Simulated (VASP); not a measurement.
Wanted: the native input for a VASP 6.6.1 run.

```yaml
Task: single point
Functional: r2SCAN
Potentials_or_basis: VASP PAW PBE potentials, release 64 (Os, O)
Cutoff: 520 eV
k_mesh: 6 × 6 × 6
Occupations: methfessel-paxton, width 0.0126 eV
Spin: no spin polarisation
Dipole_correction: no
Further_INCAR_settings: ALGO = Normal; EDIFF = 1e-06; NBANDS = 36
```

Crystal: OsO3.

```
CELL_PARAMETERS angstrom
2.37409 -4.53350 0.00000
0.00000 2.88838 -4.22448
3.14149 4.53350 0.00000
ATOMIC_POSITIONS crystal
Os 0.10500 0.89500 0.31500
Os 0.60500 0.39500 0.81500
O 0.29200 0.00000 0.00000
O 0.00000 0.29200 0.00000
O 0.70800 0.70800 0.00000
O 0.20800 0.50000 0.50000
O 0.79200 0.79200 0.50000
O 0.50000 0.20800 0.50000
```

The cell was built by a generator and needn't be a form met in nature.

These files were run (other wordings do the same):

POSCAR

```
OsO3
1.0
    2.3740862200     -4.5335024300      0.0000000000
    0.0000000000      2.8883766800     -4.2244771200
    3.1414932300      4.5335024300      0.0000000000
Os O
2 6
Direct
    0.1050000000      0.8950000000      0.3150000000
    0.6050000000      0.3950000000      0.8150000000
    0.2920000000      0.0000000000      0.0000000000
    0.0000000000      0.2920000000      0.0000000000
    0.7080000000      0.7080000000      0.0000000000
    0.2080000000      0.5000000000      0.5000000000
    0.7920000000      0.7920000000      0.5000000000
    0.5000000000      0.2080000000      0.5000000000
```

INCAR.step1

```
PREC = Accurate
ENCUT = 520
ISMEAR = -5
SIGMA = 0.0126
LREAL = F
LASPH = T
NELM = 100
LMAXMIX = 4
NBANDS = 36
GGA = PE
ALGO = Normal
EDIFF = 1E-4
LWAVE = T
LCHARG = F
```

INCAR.step2

```
PREC = Accurate
ENCUT = 520
EDIFF = 1E-6
ISMEAR = 1
SIGMA = 0.0126
LREAL = F
LASPH = T
NELM = 100
ALGO = Normal
ISIF = 2
LWAVE = F
LCHARG = F
LMAXMIX = 4
METAGGA = R2SCAN
LMIXTAU = T
LORBIT = 11
NBANDS = 36
ISTART = 1
```

KPOINTS

```
regular mesh
0
Gamma
  6 6 6
```

Potentials or basis: VASP PAW PBE potentials, release 64 (Os, O).

The run is started by

```console
$ cat potpaw_PBE.64/Os/POTCAR potpaw_PBE.64/O/POTCAR > POTCAR
$ cp INCAR.step1 INCAR
$ mpirun -np 1 vasp_std > vasp.out
$ cp INCAR.step2 INCAR
$ mpirun -np 1 vasp_std > vasp.out
```

It gave:

```json
{
 "Pressure": "-35.2 GPa",
 "Largest force": "3.392 eV/Å",
 "Band gap on the k mesh": "none (metal or under the smearing width)",
 "Valence electrons inside the program's atomic spheres": "Os 6.72; O 4.87"
}
```

Caveat: the pressure on the cell as given is tens of GPa; the PAW data sets were made with another functional, which shifts forces and pressure a little; tetrahedron occupations give inexact forces and stress in metals.

It took 6.4 min on 1 thread of Intel(R) Xeon(R) Platinum 8488C (Sapphire Rapids) (shared host), peak memory 0.32 GiB.
